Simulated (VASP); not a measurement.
**KCdCO3F: phonons from a supercell**

How does the lattice of KCdCO3F vibrate? The start is a cell from a database of measured crystal structures.

Calculated with VASP 6.6.1; LDA; plane waves and PAW (Cd, K_pv, F, O, C).

### Step 1. Set-up

The structure is hexagonal, space group P-6m2 (No. 187). The conventional cell has a = 5.132 Å, b = 5.132 Å, c = 4.432 Å, α = 90.00°, β = 90.00°, γ = 120.00°. Nearest to Cd lie 2 F at 2.22 Å and 6 O at 2.58 Å. K has 6 O at 2.80 Å and 3 F at 2.96 Å nearest. Nearest to F lie 2 Cd at 2.22 Å and 3 K at 2.96 Å. O has 1 C at 1.25 Å and 2 Cd at 2.58 Å and 2 K at 2.80 Å nearest. C has 3 O at 1.25 Å nearest. Farther neighbours and most contacts between anions are not listed.

### Step 2. Relax the host

First cell and atoms are relaxed at a raised cutoff, so that later runs start from this functional's own cell.

The input, INCAR:

```
SYSTEM = KCdCO3F
PREC = Accurate
ENCUT = 520
EDIFF = 1E-06
NELM = 120
ISMEAR = 0
SIGMA = 0.05
LREAL = .FALSE.
ALGO = Normal
GGA = CA
NBANDS = 31
LORBIT = 11
LWAVE = .FALSE.
LCHARG = .FALSE.
KPAR = 4
LASPH = .TRUE.
IBRION = 2
NSW = 40
ISIF = 3
EDIFFG = -0.02
POTIM = 0.4
```

The input, POSCAR:

```
KCdCO3F
1.0
    5.1324000000      0.0000000000      0.0000000000
   -2.5662000000      4.4447887824      0.0000000000
    0.0000000000      0.0000000000      4.4324000000
Cd K F O C
1 1 1 3 1
Direct
    0.6666666667      0.3333333333      0.5000000000
    0.0000000000      0.0000000000      0.0000000000
    0.6666666667      0.3333333333      0.0000000000
    0.6150000000      0.8075000000      0.5000000000
    0.1925000000      0.8075000000      0.5000000000
    0.1925000000      0.3850000000      0.5000000000
    0.3333333333      0.6666666667      0.5000000000
```

The input, KPOINTS:

```
Automatic mesh
0
Gamma
4 4 4
0 0 0
```

Potentials, in the order of the species: Cd, K_pv, F, O and C (LDA family, release 64).

Launch:

```console
$ mpirun -np 4 vasp_std
```

The log of the run:

```text
[banner, memory and clock lines left out]
running    4 mpi-ranks, on    1 nodes
 distrk:  each k-point on    1 cores,    4 groups
 distr:  one band on    1 cores,    1 groups

 POSCAR found type information on POSCAR CdK F O C
 POSCAR found :  5 types and       7 ions
 LDA part: xc-table for (Slater(with rela. corr.)+CA(PZ))
 , standard interpolation
 POSCAR, INCAR and KPOINTS ok, starting setup
 FFT: planning ... GRIDC
 FFT: planning ... GRID_SOFT
 FFT: planning ... GRID
 WAVECAR not read
 entering main loop
       N       E                     dE             d eps       ncg     rms          rms(c)
DAV:   1     0.406945785310E+03    0.40695E+03   -0.24399E+04   744   0.150E+03
DAV:   2    -0.185003692757E+02   -0.42545E+03   -0.40604E+03   964   0.386E+02
DAV:   3    -0.490595502842E+02   -0.30559E+02   -0.30378E+02   905   0.111E+02
DAV:   4    -0.494280946795E+02   -0.36854E+00   -0.36836E+00   821   0.130E+01
DAV:   5    -0.494337871890E+02   -0.56925E-02   -0.56913E-02   938   0.152E+00    0.146E+01
DAV:   6    -0.442815645964E+02    0.51522E+01   -0.15775E+01   876   0.448E+01    0.829E+00
DAV:   7    -0.441994376180E+02    0.82127E-01   -0.20430E+00   828   0.100E+01    0.534E+00
DAV:   8    -0.441203096020E+02    0.79128E-01   -0.54716E-01   870   0.512E+00    0.107E+00
DAV:   9    -0.440997274667E+02    0.20582E-01   -0.13268E-01   907   0.314E+00    0.469E-01
DAV:  10    -0.440991145680E+02    0.61290E-03   -0.15076E-02   856   0.985E-01    0.146E-01
DAV:  11    -0.440992672747E+02   -0.15271E-03   -0.10819E-03   849   0.210E-01    0.657E-02
DAV:  12    -0.440993774163E+02   -0.11014E-03   -0.19844E-04   814   0.113E-01    0.261E-02
DAV:  13    -0.440993994916E+02   -0.22075E-04   -0.25757E-05   822   0.556E-02    0.587E-03
DAV:  14    -0.440994008185E+02   -0.13270E-05   -0.48434E-06   861   0.155E-02    0.536E-03
DAV:  15    -0.440994009422E+02   -0.12366E-06   -0.53167E-07   547   0.532E-03
   1 F= -.44099401E+02 E0= -.44099401E+02  d E =-.440994E+02
 curvature:   0.00 expect dE= 0.000E+00 dE for cont linesearch  0.000E+00
 trial: gam= 0.00000 g(F)=  0.960E+00 g(S)=  0.694E-01 ort = 0.000E+00 (trialstep = 0.100E+01)
 search vector abs. value=  0.103E+01
 bond charge predicted
       N       E                     dE             d eps       ncg     rms          rms(c)
DAV:   1    -0.435049795114E+02    0.59442E+00   -0.20711E+02   744   0.856E+01    0.595E+00
DAV:   2    -0.437941211510E+02   -0.28914E+00   -0.89329E+00   891   0.178E+01    0.297E+00
DAV:   3    -0.436513630586E+02    0.14276E+00   -0.35610E-01   871   0.401E+00    0.158E+00
DAV:   4    -0.436249026677E+02    0.26460E-01   -0.16374E-01   849   0.226E+00    0.677E-01
DAV:   5    -0.436208181886E+02    0.40845E-02   -0.36419E-02   863   0.118E+00    0.322E-01
DAV:   6    -0.436198161080E+02    0.10021E-02   -0.27630E-03   870   0.412E-01    0.141E-01
DAV:   7    -0.436196074176E+02    0.20869E-03   -0.18241E-03   849   0.240E-01    0.538E-02
DAV:   8    -0.436196020771E+02    0.53405E-05   -0.14934E-04   884   0.897E-02    0.221E-02
DAV:   9    -0.436196020835E+02   -0.64197E-08   -0.12648E-05   871   0.314E-02    0.108E-02
DAV:  10    -0.436196006794E+02    0.14041E-05   -0.59619E-06   849   0.169E-02    0.263E-03
DAV:  11    -0.436196007594E+02   -0.80060E-07   -0.10929E-06   505   0.652E-03
   2 F= -.43619601E+02 E0= -.43619601E+02  d E =0.479800E+00
[... from here on, the cycles between the ionic steps are left out ...]
   3 F= -.44248759E+02 E0= -.44248759E+02  d E =-.149358E+00
   4 F= -.44351703E+02 E0= -.44351703E+02  d E =-.102944E+00
   5 F= -.44374979E+02 E0= -.44374979E+02  d E =-.126220E+00
   6 F= -.44375055E+02 E0= -.44375055E+02  d E =-.126296E+00
   7 F= -.44378620E+02 E0= -.44378620E+02  d E =-.356502E-02
   8 F= -.44378618E+02 E0= -.44378618E+02  d E =-.356295E-02
   9 F= -.44380796E+02 E0= -.44380796E+02  d E =-.217835E-02
  10 F= -.44384393E+02 E0= -.44384393E+02  d E =-.577535E-02
  11 F= -.44384638E+02 E0= -.44384638E+02  d E =-.601963E-02
  12 F= -.44384772E+02 E0= -.44384772E+02  d E =-.134471E-03
  13 F= -.44384967E+02 E0= -.44384967E+02  d E =-.328942E-03
  14 F= -.44384969E+02 E0= -.44384969E+02  d E =-.331266E-03
  15 F= -.44384985E+02 E0= -.44384985E+02  d E =-.165586E-04
 trial-energy change:   -0.000017  1 .order   -0.000017   -0.000107    0.000073
 step:   0.3215(harm=  0.3215)  dis= 0.00018  next Energy=   -44.385001 (dE=-0.317E-04)
 bond charge predicted
       N       E                     dE             d eps       ncg     rms          rms(c)
DAV:   1    -0.443850590277E+02   -0.73568E-04   -0.16592E-03   786   0.362E-01    0.580E-02
DAV:   2    -0.443850062312E+02    0.52797E-04   -0.18342E-04   842   0.122E-01    0.171E-02
DAV:   3    -0.443850015206E+02    0.47106E-05   -0.14032E-05   817   0.416E-02    0.139E-02
DAV:   4    -0.443850005747E+02    0.94592E-06   -0.15235E-06   611   0.112E-02
  16 F= -.44385001E+02 E0= -.44385001E+02  d E =-.316968E-04
 curvature:  -0.22 expect dE=-0.100E-05 dE for cont linesearch -0.128E-08
 trial: gam= 0.05007 g(F)=  0.175E-05 g(S)=  0.275E-05 ort =-0.125E-05 (trialstep = 0.497E+00)
 search vector abs. value=  0.506E-05
 reached required accuracy - stopping structural energy minimisation
```

Elapsed: 2.3 min, on 4 MPI ranks of AMD EPYC 7R43, shared host; peak memory 0.78 GiB; 8.9 min of CPU time.

Lines that name or quote the potential files are left out of all logs, and their timing lines are given in words.

OUTCAR, selected parts (step 2):

```text
ion  position               nearest neighbor table
   1  0.667  0.333  0.500-   3 2.22   3 2.22   6 2.58   4 2.58   5 2.58   5 2.58   6 2.58   4 2.58
                             2 3.70   2 3.70   2 3.70   2 3.70   2 3.70   2 3.70
   2  0.000  0.000  0.000-   4 2.80   4 2.80   5 2.80   5 2.80   6 2.80   6 2.80   3 2.96   3 2.96
                             3 2.96   7 3.70   1 3.70   7 3.70   1 3.70   1 3.70   1 3.70   7 3.70
   3  0.667  0.333  0.000-   1 2.22   1 2.22   2 2.96   2 2.96   2 2.96
   4  0.615  0.807  0.500-   7 1.25   1 2.58   1 2.58   2 2.80   2 2.80
   5  0.193  0.807  0.500-   7 1.25   1 2.58   1 2.58   2 2.80   2 2.80
   6  0.193  0.385  0.500-   7 1.25   1 2.58   1 2.58   2 2.80   2 2.80
   7  0.333  0.667  0.500-   5 1.25   4 1.25   6 1.25   2 3.70   2 3.70   2 3.70   2 3.70   2 3.70
                             2 3.70

  LATTYP: Found a hexagonal cell.
 ALAT       =     5.1324000000
 C/A-ratio  =     0.8636115657

 Subroutine GETGRP returns: Found 12 space group operations
 (whereof 12 operations were pure point group operations)

The static configuration has the point symmetry D_3h.

 Found     12 irreducible k-points:

   k-points           NKPTS =     12   k-points in BZ     NKDIM =     12   number of bands    NBANDS=     31

   dimension x,y,z NGX =    40 NGY =   40 NGZ =   36
   dimension x,y,z NGXF=    80 NGYF=   80 NGZF=   72

   ENCUT  =  520.0 eV  38.22 Ry    6.18 a.u.   9.54  9.54  8.24*2*pi/ulx,y,z

   NELECT =      48.0000    total number of electrons

 k-points in reciprocal lattice and weights: Automatic mesh
   0.00000000  0.00000000  0.00000000       0.016
   0.25000000 -0.00000000  0.00000000       0.094
   0.50000000 -0.00000000  0.00000000       0.047
   0.25000000  0.25000000  0.00000000       0.094
   0.00000000  0.00000000  0.25000000       0.031
   0.25000000 -0.00000000  0.25000000       0.188
   0.50000000 -0.00000000  0.25000000       0.094
   0.25000000  0.25000000  0.25000000       0.188
   0.00000000  0.00000000  0.50000000       0.016
   0.25000000 -0.00000000  0.50000000       0.094
   0.50000000 -0.00000000  0.50000000       0.047
   0.25000000  0.25000000  0.50000000       0.094

 average (electrostatic) potential at core
       1 -40.8643       2 -12.8311       3 -78.5171       4 -75.9906       5 -75.9906
       6 -75.9906       7 -61.3585

 E-fermi :  -0.3914

 k-point     1 :       0.0000    0.0000    0.0000
  band No.  band energies     occupation
    ...
     20      -2.4779      2.00000
     21      -2.4779      2.00000
     22      -2.2610      2.00000
     23      -2.2610      2.00000
     24      -0.7077      2.00000
     25       1.2481      0.00000
     26       5.0937      0.00000
     27       5.3906      0.00000
     28       8.3111      0.00000
     29       8.3111      0.00000
    ...

 k-point     2 :       0.2500   -0.0000    0.0000
  band No.  band energies     occupation
    ...
     20      -3.2069      2.00000
     21      -2.5845      2.00000
     22      -2.2437      2.00000
     23      -2.2133      2.00000
     24      -0.7689      2.00000
     25       2.3166      0.00000
     26       5.1000      0.00000
     27       5.5425      0.00000
     28       8.2749      0.00000
     29       8.6221      0.00000
    ...

 k-point     3 :       0.5000   -0.0000    0.0000
  band No.  band energies     occupation
    ...
     20      -3.8008      2.00000
     21      -2.7572      2.00000
     22      -2.2266      2.00000
     23      -2.1691      2.00000
     24      -0.7698      2.00000
     25       3.6921      0.00000
     26       5.1198      0.00000
     27       5.2162      0.00000
     28       7.9349      0.00000
     29       8.9007      0.00000
    ...

  Total       -0.0065397     -0.0065397      0.0203160      0.0000000     -0.0000000      0.0000000
  in kB       -0.1119758     -0.1119758      0.3478616      0.0000000     -0.0000000      0.0000000
  external PRESSURE =       0.0413033 kB  Pullay stress =       0.0000000 kB

  energy-cutoff  :      520.00
  volume of cell :       93.57
      direct lattice vectors                 reciprocal lattice vectors
     4.972753340  0.000000000 -0.000000000     0.201095838  0.116102736  0.000000000
    -2.486376670  4.306530719 -0.000000000     0.000000000  0.232205472  0.000000000
    -0.000000000 -0.000000000  4.369365159     0.000000000  0.000000000  0.228866200

 POSITION                                       TOTAL-FORCE (eV/Angst)
 -----------------------------------------------------------------------------------
      2.48638      1.43551      2.18468         0.000000      0.000000     -0.000000
     -0.00000     -0.00000      4.36937         0.000000      0.000000     -0.000000
      2.48638      1.43551      4.36937         0.000000     -0.000000     -0.000000
      1.11125      3.51260      2.18468         0.003364      0.001942     -0.000000
     -1.11125      3.51260      2.18468        -0.003364      0.001942     -0.000000
      0.00000      1.58786      2.18468         0.000000     -0.003885      0.000000
     -0.00000      2.87102      2.18468         0.000000     -0.000000     -0.000000
 -----------------------------------------------------------------------------------
    total drift:                               -0.000003      0.000002      0.000000

  FREE ENERGIE OF THE ION-ELECTRON SYSTEM (eV)
  ---------------------------------------------------
  free  energy   TOTEN  =       -44.3850005747 eV

  energy  without entropy=      -44.3850005747  energy(sigma->0) =      -44.38500057

 reached required accuracy - stopping structural energy minimisation

 total charge
# of ion       s       p       d       tot
------------------------------------------
    1        0.277   0.222   9.661  10.161
    2        0.057   6.021   0.085   6.162
    3        1.723   4.320   0.000   6.044
    4        1.563   3.560   0.000   5.123
    5        1.563   3.560   0.000   5.123
    6        1.563   3.560   0.000   5.123
    7        0.856   1.753   0.000   2.609
--------------------------------------------------
tot          7.603  22.997   9.746  40.345

[... 3 further parts left out ...]
```

The gap is read on the k-mesh alone, so it is an upper bound where the band edges lie off the mesh. The run keeps the 12 symmetry operations of its start, so it cannot find a distortion of lower symmetry.

Relaxation path:

```csv
step,energy less that of the first step (eV),largest force (eV/Å),pressure (GPa),volume (Å³)
1,0.0000,2.8797,0.06,101.11
2,0.4798,4.4230,-12.71,101.16
3,-0.1494,0.0094,-4.97,101.13
4,-0.2523,0.0234,-2.35,96.70
5,-0.2756,0.0450,-0.21,93.78
6,-0.2757,0.0470,-0.02,93.57
7,-0.2792,0.2990,0.61,93.52
8,-0.2792,0.3093,0.63,93.52
9,-0.2814,0.2537,0.45,93.60
10,-0.2850,0.0896,-0.08,93.85
11,-0.2852,0.0364,-0.24,93.93
12,-0.2854,0.0208,-0.21,93.86
13,-0.2856,0.0236,-0.10,93.65
14,-0.2856,0.0290,-0.10,93.63
15,-0.2856,0.0266,0.08,93.53
16,-0.2856,0.0039,0.00,93.57
```

```
conventional cell, symmetrised  before  after  change
                         a (Å)   5.132  4.973  -3.1 %
                         b (Å)   5.132  4.973  -3.1 %
                         c (Å)   4.432  4.369  -1.4 %
              volume (Å³/atom)   14.44  13.37  -7.5 %
```

The atoms that moved most (Å, as changes of fractional coordinates times the final cell):

```
atom      dx      dy     dz  length
  O5  -0.061   0.035  0.000   0.070
  O6   0.000  -0.070  0.000   0.070
  O4   0.061   0.035  0.000   0.070
```

Final coordinates:

```xyz
7
Lattice="4.9728 0.0000 0.0000 -2.4864 4.3065 0.0000 0.0000 0.0000 4.3694" Properties=species:S:1:pos:R:3 pbc="T T T"
Cd    2.4864    1.4355    2.1847
K     0.0000    0.0000    0.0000
F     2.4864    1.4355    0.0000
O     1.1112    3.5126    2.1847
O    -1.1112    3.5126    2.1847
O     0.0000    1.5879    2.1847
C     0.0000    2.8710    2.1847
```

A gap read on the k-mesh alone can miss the band edges.

This step gave:

- electronic cycles: 112
- electrons: 48
- free energy (TOTEN): -44.39 eV
- Fermi energy: -0.3914 eV
- pressure: 0.004130 GPa
- labelled metallic, from the levels on this mesh: no
- gap on the k-mesh: 1.951 eV
- least direct gap on the k-mesh: 1.956 eV

The run ended after 16 ionic steps, 0.286 eV below its first step, once forces and stress met EDIFFG = -0.02.

(Part 1 of 4 ends here.)

[Lines on the potential files, build, host, timing and source positions are cut from VASP's logs without a mark.]

[Logs are printed without paths, hosts, clocks, repeated set-up lines and the standing remarks that a program may print on its own settings, such as how far it seeks lower states.]

[Hosts, paths, dates, database ids (printed as entryN), source tags and the programs' standing remarks are cut or masked in the printed files.]

[Runs that stopped without an error message from VASP are left out.]
